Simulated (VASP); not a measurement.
Method: r2SCAN meta-GGA, VASP's PBE PAW potentials (set 64) (plane waves; VASP).

VASP input:

**KPOINTS**
```
kpoints
0
gamma
 12 12 1
0 0 0
```

### INCAR
```
NELM  =  100   # most electronic steps
SIGMA  =  0.05   # width (eV)
NSW  =  50
ALGO  =  Normal   # blocked Davidson
LCHARG  =  .False.
LMAXMIX  =  4
LREAL  =  .False.
IBRION  =  2   # conjugate gradients
NELMIN  =  4
EDIFFG  =  -0.03
PREC  =  Normal
EDIFF  =  1E-5
ISMEAR  =  0   # Gaussian
ISIF  =  4   # ions and shape, fixed volume
METAGGA  =  R2SCAN
ENCUT  =  400
LWAVE  =  .True.
LMIXTAU  =  .True.
SYSTEM  =  SnS2 monolayer
LASPH  =  .True.   # aspherical one-centre terms
```

**POSCAR**
```
SnS2 monolayer
1.0
  3.6707236977   0.0000000000   0.0000000000
 -1.8353618488   3.1789402531   0.0000000000
  0.0000000000   0.0000000000  20.0648927636
S Sn
2 1
Cart
  1.8353636842   1.0596456914   8.4706753887
 -0.0000018353   2.1192945617  11.5942173749
  0.0000000000   0.0000000000  10.0324463818
```

POTCAR, in this order: S Sn_d (PBE.64 set). Program: vasp_std.

What VASP printed:

File OUTCAR:
```
 ion  position               nearest neighbor table
   1  0.667  0.333  0.422-   3 2.63   3 2.63   3 2.63
   2  0.333  0.667  0.578-   3 2.63   3 2.63   3 2.63
   3  0.000  0.000  0.500-   1 2.63   2 2.63   1 2.63   2 2.63   1 2.63   2 2.63
  LATTYP: Found a hexagonal cell.
 ALAT       =     3.6707236977
 C/A-ratio  =     5.4661953380
 Subroutine PRICEL returns:
 Original cell was already a primitive cell.
 Subroutine GETGRP returns: Found 12 space group operations
The static configuration has the point symmetry D_3d.
The dynamic configuration has the point symmetry D_3d.
 Subroutine INISYM returns: Found 12 space group operations
 Subroutine IBZKPT returns following result:
 Found     19 irreducible k-points:

 Following reciprocal coordinates:
            Coordinates               Weight
  0.000000  0.000000  0.000000      1.000000
  0.083333  0.000000  0.000000      6.000000
  0.166667  0.000000  0.000000      6.000000
  0.250000  0.000000  0.000000      6.000000
  0.333333  0.000000  0.000000      6.000000
  0.416667  0.000000  0.000000      6.000000
  0.500000  0.000000  0.000000      3.000000
...
```

**OSZICAR**
```
...
DAV:   8    -0.421684251757E+02    0.32699E-03   -0.59713E-04   675   0.255E-01    0.115E-02
DAV:   9    -0.421683792964E+02    0.45879E-04   -0.81609E-04   651   0.290E-01    0.932E-03
DAV:  10    -0.421685505427E+02   -0.17125E-03   -0.75100E-04   680   0.243E-01    0.928E-03
DAV:  11    -0.421687214523E+02   -0.17091E-03   -0.29409E-04   650   0.177E-01    0.406E-03
DAV:  12    -0.421686551135E+02    0.66339E-04   -0.17158E-04   824   0.134E-01    0.497E-03
DAV:  13    -0.421688594159E+02   -0.20430E-03   -0.89874E-05   651   0.805E-02    0.292E-03
DAV:  14    -0.421688873983E+02   -0.27982E-04   -0.17575E-05   517   0.508E-02    0.157E-03
DAV:  15    -0.421688866698E+02    0.72851E-06   -0.31474E-06   561   0.207E-02
   2 F= -.42168887E+02 E0= -.42168887E+02  d E =-.905259E-01
       N       E                     dE             d eps       ncg     rms          rms(c)
DAV:   1    -0.421754637265E+02   -0.65763E-02   -0.34648E-01   719   0.419E+00    0.394E-01
DAV:   2    -0.421711116663E+02    0.43521E-02   -0.22672E-02   818   0.147E+00    0.233E-01
DAV:   3    -0.421718848750E+02   -0.77321E-03   -0.38006E-03   860   0.703E-01    0.109E-01
DAV:   4    -0.421720987387E+02   -0.21386E-03   -0.13271E-03   725   0.336E-01    0.580E-02
DAV:   5    -0.421720943352E+02    0.44035E-05   -0.53007E-04   650   0.255E-01    0.161E-02
DAV:   6    -0.421721535202E+02   -0.59185E-04   -0.37600E-04   648   0.197E-01    0.126E-02
DAV:   7    -0.421721510794E+02    0.24408E-05   -0.41870E-05   672   0.635E-02
   3 F= -.42172151E+02 E0= -.42172151E+02  d E =-.937903E-01
       N       E                     dE             d eps       ncg     rms          rms(c)
DAV:   1    -0.421727252245E+02   -0.57170E-03   -0.12373E-02   796   0.797E-01    0.715E-02
DAV:   2    -0.421724773723E+02    0.24785E-03   -0.84167E-04   779   0.321E-01    0.435E-02
DAV:   3    -0.421725200648E+02   -0.42693E-04   -0.24696E-04   651   0.182E-01    0.177E-02
DAV:   4    -0.421723695106E+02    0.15055E-03   -0.21621E-04   647   0.138E-01    0.102E-02
DAV:   5    -0.421725564544E+02   -0.18694E-03   -0.17095E-04   647   0.125E-01    0.381E-03
DAV:   6    -0.421725084513E+02    0.48003E-04   -0.61772E-05   584   0.838E-02    0.266E-03
DAV:   7    -0.421725505058E+02   -0.42054E-04   -0.15400E-05   497   0.456E-02    0.221E-03
DAV:   8    -0.421725198628E+02    0.30643E-04   -0.31367E-05   494   0.631E-02    0.220E-03
DAV:   9    -0.421726142518E+02   -0.94389E-04   -0.31797E-05   637   0.576E-02    0.920E-04
DAV:  10    -0.421726108920E+02    0.33598E-05   -0.25427E-06   548   0.177E-02
   4 F= -.42172611E+02 E0= -.42172611E+02  d E =-.942501E-01
       N       E                     dE             d eps       ncg     rms          rms(c)
DAV:   1    -0.421837807306E+02   -0.11166E-01   -0.73517E-01   646   0.568E+00    0.684E-01
DAV:   2    -0.421803388604E+02    0.34419E-02   -0.45559E-02   818   0.228E+00    0.317E-01
DAV:   3    -0.421795030063E+02    0.83585E-03   -0.57077E-03   646   0.774E-01    0.210E-01
DAV:   4    -0.421773142811E+02    0.21887E-02   -0.57791E-03   862   0.734E-01    0.534E-02
DAV:   5    -0.421785635759E+02   -0.12493E-02   -0.32343E-03   785   0.473E-01    0.388E-02
DAV:   6    -0.421786947710E+02   -0.13120E-03   -0.66857E-04   647   0.213E-01    0.246E-02
DAV:   7    -0.421790589615E+02   -0.36419E-03   -0.34614E-04   646   0.188E-01    0.123E-02
DAV:   8    -0.421791107057E+02   -0.51744E-04   -0.13312E-04   746   0.123E-01    0.154E-02
DAV:   9    -0.421789881462E+02    0.12256E-03   -0.39320E-04   647   0.168E-01    0.378E-03
DAV:  10    -0.421792957369E+02   -0.30759E-03   -0.38448E-04   646   0.160E-01    0.829E-03
DAV:  11    -0.421793226194E+02   -0.26883E-04   -0.14687E-05   686   0.370E-02    0.933E-03
DAV:  12    -0.421793246473E+02   -0.20279E-05   -0.14070E-05   498   0.498E-02
   5 F= -.42179325E+02 E0= -.42179325E+02  d E =-.671376E-02
       N       E                     dE             d eps       ncg     rms          rms(c)
DAV:   1    -0.422265830240E+02   -0.47260E-01   -0.66319E+00   646   0.171E+01    0.217E+00
DAV:   2    -0.422127275978E+02    0.13855E-01   -0.41367E-01   653   0.612E+00    0.940E-01
DAV:   3    -0.421975941615E+02    0.15133E-01   -0.33627E-02   651   0.178E+00    0.620E-01
DAV:   4    -0.421807207592E+02    0.16873E-01   -0.36450E-02   939   0.185E+00    0.157E-01
DAV:   5    -0.421879532895E+02   -0.72325E-02   -0.11089E-02   730   0.927E-01    0.101E-01
DAV:   6    -0.421841979391E+02    0.37554E-02   -0.23386E-03   650   0.446E-01    0.697E-02
DAV:   7    -0.421877359716E+02   -0.35380E-02   -0.22354E-03   811   0.395E-01    0.361E-02
DAV:   8    -0.421858247740E+02    0.19112E-02   -0.81286E-04   656   0.268E-01    0.426E-02
DAV:   9    -0.421867775740E+02   -0.95280E-03   -0.18467E-03   651   0.330E-01    0.930E-03
DAV:  10    -0.421863185695E+02    0.45900E-03   -0.25786E-03   658   0.423E-01    0.123E-02
DAV:  11    -0.421871587963E+02   -0.84023E-03   -0.73320E-04   648   0.231E-01    0.129E-02
DAV:  12    -0.421872829387E+02   -0.12414E-03   -0.66997E-05   876   0.832E-02    0.636E-03
DAV:  13    -0.421874338327E+02   -0.15089E-03   -0.15445E-04   849   0.127E-01    0.980E-03
DAV:  14    -0.421874224748E+02    0.11358E-04   -0.48307E-05   577   0.791E-02    0.229E-03
DAV:  15    -0.421874547431E+02   -0.32268E-04   -0.34670E-05   559   0.559E-02    0.112E-02
DAV:  16    -0.421874725426E+02   -0.17800E-04   -0.11381E-05   598   0.354E-02    0.667E-03
DAV:  17    -0.421874598574E+02    0.12685E-04   -0.25680E-06   544   0.186E-02    0.221E-03
DAV:  18    -0.421874822093E+02   -0.22352E-04   -0.55750E-06   528   0.251E-02    0.652E-03
DAV:  19    -0.421874955722E+02   -0.13363E-04   -0.10880E-05   492   0.384E-02    0.525E-03
DAV:  20    -0.421875001329E+02   -0.45608E-05   -0.14372E-06   490   0.135E-02
   6 F= -.42187500E+02 E0= -.42187500E+02  d E =-.148892E-01
       N       E                     dE             d eps       ncg     rms          rms(c)
DAV:   1    -0.421877510058E+02   -0.25543E-03   -0.33151E-02   646   0.120E+00    0.142E-01
DAV:   2    -0.421874361165E+02    0.31489E-03   -0.25334E-03   648   0.580E-01    0.664E-02
DAV:   3    -0.421874896511E+02   -0.53535E-04   -0.81750E-04   646   0.286E-01    0.447E-02
DAV:   4    -0.421874933737E+02   -0.37226E-05   -0.32505E-04   646   0.194E-01    0.106E-02
DAV:   5    -0.421874454487E+02    0.47925E-04   -0.13110E-04   647   0.129E-01    0.881E-03
DAV:   6    -0.421875057990E+02   -0.60350E-04   -0.18488E-05   491   0.521E-02    0.573E-03
DAV:   7    -0.421873608786E+02    0.14492E-03   -0.68335E-05   646   0.864E-02    0.429E-03
DAV:   8    -0.421875112634E+02   -0.15038E-03   -0.36472E-05   598   0.653E-02    0.297E-03
DAV:   9    -0.421874772401E+02    0.34023E-04   -0.50643E-05   614   0.719E-02    0.147E-03
DAV:  10    -0.421875153971E+02   -0.38157E-04   -0.25645E-05   494   0.519E-02    0.186E-03
DAV:  11    -0.421875099587E+02    0.54383E-05   -0.28122E-06   492   0.207E-02
   7 F= -.42187510E+02 E0= -.42187510E+02  d E =-.148991E-01
       N       E                     dE             d eps       ncg     rms          rms(c)
DAV:   1    -0.421894643728E+02   -0.19490E-02   -0.82895E-02   795   0.220E+00    0.220E-01
DAV:   2    -0.421877868616E+02    0.16775E-02   -0.50767E-03   741   0.836E-01    0.144E-01
DAV:   3    -0.421874996532E+02    0.28721E-03   -0.14109E-03   854   0.412E-01    0.580E-02
DAV:   4    -0.421876085171E+02   -0.10886E-03   -0.81882E-04   771   0.266E-01    0.299E-02
DAV:   5    -0.421876536469E+02   -0.45130E-04   -0.16149E-04   690   0.142E-01    0.213E-02
DAV:   6    -0.421876433659E+02    0.10281E-04   -0.11376E-04   696   0.115E-01    0.570E-03
DAV:   7    -0.421877007263E+02   -0.57360E-04   -0.40275E-05   659   0.695E-02    0.448E-03
DAV:   8    -0.421877642532E+02   -0.63527E-04   -0.40383E-05   693   0.685E-02    0.255E-03
DAV:   9    -0.421877680109E+02   -0.37577E-05   -0.19632E-05   604   0.479E-02
   8 F= -.42187768E+02 E0= -.42187768E+02  d E =-.258052E-03
```

File OUTCAR:
```
------------------------ aborting loop because EDIFF is reached ----------------------------------------
  FORCE on cell =-STRESS in cart. coord.  units (eV):
  Direction    XX          YY          ZZ          XY          YZ          ZX
  --------------------------------------------------------------------------------------
  Total       -0.0014324     -0.0014324     -0.0630191     -0.0000000      0.0000000      0.0000000
  in kB       -0.0098017     -0.0098017     -0.4312329     -0.0000000      0.0000000      0.0000000
  external PRESSURE =      -0.1502788 kB  Pullay stress =       0.0000000 kB
  volume of cell :      234.14
      direct lattice vectors                 reciprocal lattice vectors
     3.668254539 -0.000000000  0.000000000     0.272609218  0.157390994  0.000000000
    -1.834127269  3.176801844 -0.000000000     0.000000000  0.314781988 -0.000000000
    -0.000000000  0.000000000 20.091914177    -0.000000000  0.000000000  0.049771266
 POSITION                                       TOTAL-FORCE (eV/Angst)
 -----------------------------------------------------------------------------------
      1.83413      1.05893      8.58123        -0.000000      0.000000      0.022882
     -0.00000      2.11787     11.51068         0.000000     -0.000000     -0.022882
     -1.83413      3.17680     10.04596        -0.000000     -0.000000      0.000000
 -----------------------------------------------------------------------------------
    total drift:                               -0.000000      0.000000      0.000000
  FREE ENERGIE OF THE ION-ELECTRON SYSTEM (eV)
  ---------------------------------------------------
  free  energy   TOTEN  =       -42.1877680109 eV

  energy  without entropy=      -42.1877680109  energy(sigma->0) =      -42.18776801

 reached required accuracy - stopping structural energy minimisation
```
(Selected blocks of OUTCAR.)

File CONTCAR:
```
SnS2 monolayer
   1.00000000000000
     3.6682545388689829   -0.0000000000055803    0.0000000000000000
    -1.8341272693893578    3.1768018443966080   -0.0000000000000000
    -0.0000000000000002    0.0000000000000001   20.0919141766910592
  S               Sn
     2     1
Direct
     0.6666669999999968    0.3333330000000032    0.4270988176836450
     0.3333330000000032    0.6666669999999968    0.5729011823163550
     0.0000000000000000    1.0000000000000000    0.5000000000000000
```

The cell is a sheet with vacuum, built from SnS2 (1T layered).
